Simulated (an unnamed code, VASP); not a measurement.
## Two plane-wave programs on Si

File INCAR:

```
  ALGO = Normal
  DIPOL = 0.5 0.5 0.500
  EDIFF = 1E-7
  ENCUT = 520
  GGA = PE
  IDIPOL = 3
  ISIF = 2
  ISMEAR = 0
  LASPH = T
  LCHARG = F
  LDIPOL = T
  LREAL = F
  LWAVE = F
  NBANDS = 11
  NELM = 60
  PREC = Accurate
  SIGMA = 0.1
```

Contents of KPOINTS:

```
k-points
0
Gamma
  15 15 1
```

File POSCAR:

```
Si
1.0
    3.6880000000      0.0000000000      0.0000000000
   -1.8440000000      3.1939016892      0.0000000000
    0.0000000000      0.0000000000     28.0000000000
Si
2
Direct
    0.3333333333      0.6666666667      0.5025535714
    0.6666666667      0.3333333333      0.4974464286
```

Input for the unnamed code:

```yaml
crystal:
  lattice:
    - [3.688, 0.0, 0.0]
    - [-1.844, 3.1939016892, 0.0]
    - [0.0, 0.0, 28.0]
  atoms:
    - { symbol: Si, position: [0.3333333333, 0.6666666667, 0.5025535714] }
    - { symbol: Si, position: [0.6666666667, 0.3333333333, 0.4974464286] }
  periodic: [true, true, false]
basis:
  ecutwfc: 420
kpoints:
  mp_grid: { grid: [15, 15, 1] }
hamiltonian:
  xc: pbe
  pseudopotentials: { kind: paw, paw: { folder: soft_1 } }
scf:
  occupations: { method: gaussian, width: 0.1 }
output:
  forces: true
  stress: true
  eigenvalues: true
```

Alike in both runs: task single point; functional PBE; k mesh 15 × 15 × 1; occupations gaussian, width 0.1 eV; no spin polarisation.

```csv
,VASP,unnamed code
version,VASP 6.6.1,unnamed code
potentials or method,"VASP PAW PBE potentials, release 64 (Si), cutoff 520 eV","scalar-relativistic, plane waves, PAW"
valence electrons in the cell,8,8
```

|  | VASP | unnamed code | unnamed code less VASP |
| --- | --- | --- | --- |
| gap on the k mesh at the Fermi level (eV) | none | none | - |
| rms of the force components (eV/Å) | 0.189 | 0.190 | +0.0009 |

Atom by atom the forces differ by 0.001 eV/Å (rms over components). A gap of «none» marks a metal or a gap that the smearing closes.

How long it took:

|  | unnamed code | VASP |
| --- | --- | --- |
| wall time | 5.7 s | not given |
| run on | 1 thread | 1 core |
| processor | Arm Neoverse V1 | AMD EPYC 7R13 (Zen 3) |
| launch command | `dft run input.yaml --threads 1 --pin off --max-ram 3072MiB --backend cpu --events-out ev --progress --plain --runs-dir out` | `mpirun -np 1 vasp_std > vasp.out` |

Each time is that of a single run on a shared host, so it is rough. A time includes anything else that the run computed. The unnamed code was a development build.
